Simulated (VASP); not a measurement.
Method: PBEsol GGA, VASP's PBE PAW potentials (set 64) (plane waves; VASP).

VASP input:

**INCAR**
```
SYSTEM = Sc
PREC = Accurate
ENCUT = 400
EDIFF = 1E-6
NELM = 100
ALGO = Normal
LREAL = .FALSE.
LASPH = .TRUE.
ISMEAR = 1
SIGMA = 0.1
GGA = PS
LMAXMIX = 4
LWAVE = .FALSE.
LCHARG = .FALSE.
IBRION = 2
ISIF = 3
NSW = 60
EDIFFG = -0.01
```

File KPOINTS:
```
kpoints
0
gamma
 12 12 7
```

POSCAR:
```
Sc
1
    1.6372567982    -2.8358118758     0.0000000000
    1.6372567982     2.8358118758    -0.0000000000
   -0.0000000000     0.0000000000     5.0847007223
Sc
2
Direct
  0.3333330000   0.6666670000   0.2500000000
  0.6666670000   0.3333330000   0.7500000000
```

POTCAR, in this order: Sc_sv (PBE.64 set). Program: vasp_std.

Estimate the energy per atom (σ→0), volume per atom, band gap (on the k-mesh).

```yaml
energy per atom (σ→0): -637.3 kJ/mol of atoms
band gap (on the k-mesh): none (metal, semimetal or under 0.01 eV)
volume_per_atom: 23.63 Å³/atom
```

**OSZICAR**
```
...
   1 F= -.13211227E+02 E0= -.13211102E+02  d E =-.132112E+02
       N       E                     dE             d eps       ncg     rms          rms(c)
DAV:   1    -0.132114753690E+02   -0.24892E-03   -0.13125E-02  2841   0.239E+00    0.108E-01
DAV:   2    -0.132113012342E+02    0.17413E-03   -0.12461E-03  3403   0.679E-01    0.448E-02
DAV:   3    -0.132112612305E+02    0.40004E-04   -0.12155E-04  3804   0.157E-01    0.169E-02
DAV:   4    -0.132112582788E+02    0.29517E-05   -0.79980E-06  3180   0.390E-02    0.390E-03
DAV:   5    -0.132112583261E+02   -0.47280E-07   -0.66930E-07  1610   0.159E-02
   2 F= -.13211258E+02 E0= -.13211136E+02  d E =-.311929E-04
```

The compound is Sc in the hcp structure. This run relaxes it. Symmetry was kept, so distortions that lower it aren't found. The start is the result of an earlier pass.
